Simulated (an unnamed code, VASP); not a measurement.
# Cross-check of GaSbP2 (alpha-NaFeO2 type (invented)) between VASP and the unnamed code, part 2 of 2

One calculation is typed for both programs; each brings its own data sets. How far apart do they land? The cell is generated by rule, not measured, and may not be a known phase. The cell is taken from a series of runs on this material, whose earlier steps may have relaxed, scaled, displaced or heated it; both programs get it as it stands.

VASP 6.6.1 and the unnamed code.

So far: The starting structure; VASP: relaxation of cell and atoms, PBEsol.

## (3) the unnamed code: relaxation of cell and atoms, PBEsol

Level of this step: the unnamed code beside VASP: Kohn-Sham DFT, plane waves, PBEsol (unnamed code).

The unnamed code runs on its default PAW (the set named soft_2) files.

The same cell, functional, mesh and smearing now go to the unnamed code, which takes its cutoff from its data sets.

input.yaml

```yaml
crystal:
  lattice:
    - [1.8947009397, 1.0939060976, 6.03994386]
    - [-1.8947009397, 1.0939060976, 6.03994386]
    - [0.0, -2.1878121952, 6.03994386]
  atoms:
    - { symbol: Ga, position: [1.0, 0.0, 0.0] }
    - { symbol: Sb, position: [0.5, 0.5, 0.5] }
    - { symbol: P, position: [0.2571225834, 0.2571225834, 0.2571225834] }
    - { symbol: P, position: [0.7428774166, 0.7428774166, 0.7428774166] }
kpoints:
  mp_grid: { grid: [15, 15, 15] }
hamiltonian:
  xc: pbesol
scf:
  occupations: { method: gaussian, width: 0.1 }
output:
  forces: true
  stress: true
  eigenvalues: true
  write_density: true
  write_potential: true
  elf: true
  volumetric_format: npy
relax:
  adjacent_minimum: "off"
  f_tol: 0.005
  max_steps: 80
  cell: { stress_tol: 0.05 }
```

Launch:

```console
dft run input.yaml --threads 2 --pin off --max-ram 5120MiB --backend cpu --events-out ev --progress --plain --runs-dir out
```

Numbers of over 12 decimals in the logs are rounded to 6 here.

Log:

```text
basis.fft_grid_basis auto: the FFT boxes are laid along the combinations [[1, -1, 0], [0, 1, 0], [0, -1, 1]] of the cell's own vectors, 3.789, 6.424 and 3.789 Å long. The dense box has 27×45×27 points. Along the cell's own vectors, as sized, it would have 45×45×45, 2.78 times as many. Of the 12 symmetry operations that the crystal satisfies within crystal.symmetry.tolerance (time reversal apart; of a slab, those that [...]
Engine: dft, aarch64-unknown-linux-gnu
Pseudopotentials: kind: paw
Pseudopotential: Ga, paw, valence charge 13, recommended cutoff 420 eV (normal), Ga.paw
Pseudopotential: Sb, paw, valence charge 15, recommended cutoff 420 eV (normal), Sb.paw
Pseudopotential: P, paw, valence charge 5, recommended cutoff 420 eV (normal), P.paw
Functional definition: PBEsol
  exchange = pbesol_x
  correlation = pbesol_c
Crystal: 4 atoms, lattice volume = 75.111 Å³
Basis set: ecut = 420 eV, 1467 PW (Γ), FFT grids on a1−a2, a2, −a2+a3, exchange–correlation on 54×90×54 points (8 copies of the dense FFT grid, shifted against one another)
Bands: 23, of which v1, the nominal top of the filled ones, is band 19 counted from 1 (18 counted from 0)
Symmetry: 12 space group operations
Space group: R-3m (ITA 166), of the structure as read, at distance tolerance 4.2e-5 Å
k-points: 344 of 3375
Non-local potential: Ga, projectors of the file, l = 0: 2, l = 1: 2, l = 2: 3, l = 3: 1
Non-local potential: Sb, projectors of the file, l = 0: 2, l = 1: 2, l = 2: 2, l = 3: 2
Non-local potential: P, projectors of the file, l = 0: 2, l = 1: 2, l = 2: 2
PAW form: soft (Blöchl's): semilocal exchange-correlation on the pseudo side does not see the compensation charge
PAW frozen core: Ga, regenerated for the run's functional, and the local potential with it (the file was generated under x = pbe(κ = 0.804, μ = 0.219515), c = pbe(β = 0.066725))
PAW frozen core: Sb, regenerated for the run's functional, and the local potential with it (the file was generated under x = pbe(κ = 0.804, μ = 0.219515), c = pbe(β = 0.066725))
PAW frozen core: P, regenerated for the run's functional, and the local potential with it (the file was generated under x = pbe(κ = 0.804, μ = 0.219515), c = pbe(β = 0.066725))
PAW one-centre angular grid: Ga, 590 points (default); XC on 64 Gauss nodes
PAW one-centre angular grid: Sb, 590 points (default); XC on 64 Gauss nodes
PAW one-centre angular grid: P, 110 points (default); XC on 64 Gauss nodes
Initial density: superposition of atomic densities (neutral atoms: chi_scale 0, normalization atom), corrected by the library's trained network
Initial wavefunctions: pseudopotential atomic-orbital guess
Functional: x = pbesol(κ = 0.804, μ = 0.123457), c = pbesol(β = 0.046)
SCF iter   1: F=—  HF=-11631.417372 eV  |F-HF|=—  |Δ(HF+E_count)|=         —  Δρ=5.00e-3  dr2=2.54e-2  ethr=1.77e-3  ⟨swp⟩=6.4  Hψ=39420  notcnv=0
preconditioner: auto → Kerker (q_TF=auto, 2.435 Å⁻¹)  [metal: Δε(μ)=0.003 eV  Ē_g=11.467 eV  σ=0.100 eV  W_gap=0.02  n_scr=22 (ndim 8)  ℏωp=22.7 eV  f_vac=0.000  D(μ)=1.30/eV (n_scr^D=2)]
SCF iter   2: F=—  HF=-11631.409235 eV  |F-HF|=—  |Δ(HF+E_count)|=   8.14e-3  Δρ=2.80e-3  dr2=7.08e-3  ethr=6.68e-5  ⟨swp⟩=1.6  Hψ=11181  notcnv=0
SCF iter   3: F=—  HF=-11631.407403 eV  |F-HF|=—  |Δ(HF+E_count)|=   1.83e-3  Δρ=8.42e-4  dr2=3.41e-4  ethr=1.86e-5  ⟨swp⟩=2.0  Hψ=12712  notcnv=0
SCF iter   4: F=—  HF=-11631.407159 eV  |F-HF|=—  |Δ(HF+E_count)|=   2.44e-4  Δρ=3.37e-4  dr2=7.58e-5  ethr=8.96e-7  ⟨swp⟩=2.0  Hψ=12400  notcnv=0
SCF iter   5: F=—  HF=-11631.407159 eV  |F-HF|=—  |Δ(HF+E_count)|=   5.46e-7  Δρ=1.14e-4  dr2=1.52e-5  ethr=2.00e-7  ⟨swp⟩=2.0  Hψ=13115  notcnv=0
SCF iter   6: F=—  HF=-11631.407159 eV  |F-HF|=—  |Δ(HF+E_count)|=   1.35e-7  Δρ=5.05e-5  dr2=1.83e-6  ethr=4.01e-8  ⟨swp⟩=3.0  Hψ=14585  notcnv=0
SCF iter   7: F=—  HF=-11631.407159 eV  |F-HF|=—  |Δ(HF+E_count)|=   4.23e-7  Δρ=1.31e-5  dr2=1.40e-7  ethr=4.82e-9  ⟨swp⟩=2.2  Hψ=12732  notcnv=0
SCF iter   8: F=-11631.407159 eV  HF=-11631.407159 eV  |F-HF|=9.51e-9  |Δ(HF+E_count)|=   1.18e-8  Δρ=2.82e-6  dr2=6.53e-9  ethr=2.63e-10  ⟨swp⟩=10.8  Hψ=59165  notcnv=0
SCF 1 converged in 8 iterations: F = -11631.407159 eV  dr2 = 6.53e-9
  greatest PAW one-centre occupation: 0.997 electrons in one spin orbital (limit 2), on the Sb atom at site 1 (counted from 0), in its partial waves of l = 2
relax step   1: F+E_penalty+E_count = -11631.40715882 eV  Δ(F+E_penalty+E_count) = +0.000e0 eV  max|allowed force component| = 3.018e-2 eV/Å  Δτ_max = 0.0000 Å  P = +0.155 GPa  Ω = 75.111 Å³  (8 SCF iters, dr2 threshold 1.00e-7 eV, accepted)
[...]
relax step   2: F+E_penalty+E_count = -11631.41065495 eV  Δ(F+E_penalty+E_count) = -3.496e-3 eV  max|allowed force component| = 7.771e-4 eV/Å  Δτ_max = 0.0053 Å  P = -0.065 GPa  Ω = 75.310 Å³  energy of the carried Pulay correction = -5.440e-5 eV  (6 SCF iters, dr2 threshold 4.00e-7 eV, accepted)
[...]
relax step   3: F+E_penalty+E_count = -11631.41120337 eV  Δ(F+E_penalty+E_count) = -5.484e-4 eV  max|allowed force component| = 1.427e-3 eV/Å  Δτ_max = 0.0002 Å  P = +0.019 GPa  Ω = 75.245 Å³  energy of the carried Pulay correction = -3.671e-5 eV  (4 SCF iters, dr2 threshold 4.00e-7 eV, accepted)
[...]
relax step   4: F+E_penalty+E_count = -11631.41126149 eV  Δ(F+E_penalty+E_count) = -5.812e-5 eV  max|allowed force component| = 1.450e-3 eV/Å  Δτ_max = 0.0000 Å  P = +0.019 GPa  Ω = 75.245 Å³  stress off target by 3.59e-2 GPa  SCF on the basis re-selected at this cell (its energy is not comparable with the rows above)  (7 SCF iters)
basis re-selected at this cell: Δ(F+E_penalty+E_count) = -5.812e-5 eV, ΔP = +0.000 GPa vs the last step (what re-selecting the basis moved, of the pressure what is left beyond the Pulay correction that the steps carried, after the strain that the cell walked since its last selection, with what the two solves' SCF thresholds leave and, on support functions, any second-order correction that the steps lacked; it is no m [...]
SCF converged after 7 iterations
Free energy (F): -11631.411261 eV
Harris-Foulkes:  -11631.411261 eV  (|F-HF|=5.46e-12)
Internal energy: -11631.404621 eV  (E = F + TS)
E sigma→0 (E₀):  -11631.407941 eV
Entropy (-TS):   -0.006640 eV (-1.660 meV/atom)
Fermi energy:    10.540470 eV
--- Per-component energies (eV) ---
  E_band       = -144.152310
  E_kinetic    = 463.821908
  E_local      = -3540.176235  (includes V_loc(G=0)·N_el)
  E_nonlocal   = 858.261645
  E_hartree    = 1635.763347
  E_xc         = -329.062235
  E_vxc        = -277.523359  (∫ρ·V_xc dr)
  E_paw        = -7557.116320  (= ΣΔE_a)
  E_vpaw       = -920.062871  (= ΣTr[D̂ρ^β])
  E_aug_tail   = -0.000118  (compensation charges beyond the density's cutoff)
  E_ewald      = -3164.183641
  E_core_change = 1.287027  (= ΣΔE_core)
  E_smearing   = -0.006640  (= −TS)
  E_closure    = -0.000000  (closes the sum)
  Σ components = -11631.411261   (vs F -11631.411261, Δ=0.00e0)
--- Forces (eV/Å), atoms counted from 1 ---
  atom   1  Ga     0.00000000     0.00000000    -0.00000000
  atom   2  Sb     0.00000000     0.00000000    -0.00000000
  atom   3  P      0.00000000    -0.00000000     0.00145006
  atom   4  P     -0.00000000     0.00000000    -0.00145006
  max |Σ_I F_I| component: 4.34e-19 eV/Å
--- Stress (GPa, compression-positive) ---
        0.010198       0.000000      -0.000000
        0.000000       0.010198       0.000000
       -0.000000       0.000000       0.035906
  P = ⅓ Tr σ = 0.0188 GPa (0.188 kbar)
--- Band table (eV; the first three rows and the last of 344) ---
  k-point 0: bands = [... 15 lower, 9.3009, 9.3257, 9.7746, 9.7746, 11.5427, 11.5427, 11.9521, 13.7452]
  k-point 1: bands = [... 15 lower, 9.1621, 9.4279, 9.5755, 10.3354, 11.2677, 11.8348, 12.4460, 14.3287]
  k-point 2: bands = [... 15 lower, 8.8480, 9.2175, 9.2524, 10.5883, 11.4665, 12.4603, 13.2634, 14.3246]
  k-point 343: bands = [... 15 lower, 8.8129, 9.4352, 9.8990, 11.7376, 12.2703, 12.5046, 12.5703, 13.5080]
--- Relaxed structure (3 steps of the walk, 3 accepted, 1 SCFs on fresh bases) ---
  F+E_penalty+E_count = -11631.41126149 eV   max|allowed force component| = 1.450e-3 eV/Å   (the final SCF, on the basis selected at the relaxed cell)
  cell:  # Å, volume = 75.2454 Å³
    - [1.884541, 1.088040, 6.116151]
    - [-1.884541, 1.088040, 6.116151]
    - [0, -2.176080, 6.116151]
  atoms:
    - { symbol: Ga, position: [1.0, 5.551115123125783e-17, 0.0] }
    - { symbol: Sb, position: [0.5, 0.5, 0.5] }
    - { symbol: P, position: [0.256840, 0.256840, 0.256840] }
    - { symbol: P, position: [0.743160, 0.743160, 0.743160] }
```

The job ended after 72 s (2 threads of Arm Neoverse V2, shared host; peak memory 0.75 GiB).

## (4) Side by side

Known differences besides the potentials themselves: the data sets hold 38 valence electrons in the unnamed code (on its default PAW (the set named soft_2) files) and 28 in VASP; the cutoff is 420 eV in the unnamed code and 500 eV in VASP; the unnamed code makes its cores anew for this functional, VASP keeps those of its PBE data sets; the unnamed code adds a Pulay correction to the stress that steers its cell, VASP none. Total energies have different zeros and are not compared.

Both answers:

```
                                         quantity  unnamed  VASP  difference
                                      volume (Å³)   75.25  75.35     -0.14 %
edge a after relaxation, in the typed setting (Å)   6.492  6.497     -0.08 %
```

## (5) What came out

```json
{
  "difference in volume (relaxation of cell and atoms, PBEsol)": "-0.14 %"
}
```

The difference in volume is -0.14 % (relaxation of cell and atoms, PBEsol), within the 1.2 % picked in this series as the mark of a large difference, as far as the stopping tolerances let one tell. The data sets hold unlike numbers of valence electrons (38 in the unnamed code and 28 in VASP), so part of the differences may come from the potentials. 1 further pair of this series is not shown here. How closely two codes agree says nothing of how well the functional describes the real material.

[Lines on the potential files, build, host, timing and source positions are cut from VASP's logs without a mark.]

[Logs are printed without paths, hosts, clocks, repeated set-up lines and the standing remarks that a program may print on its own settings, such as how far it seeks lower states.]

[Hosts, paths, dates, database ids (printed as entryN), source tags and the programs' standing remarks are cut or masked in the printed files.]

[VASP runs that did not converge can be left out without a line of their own.]
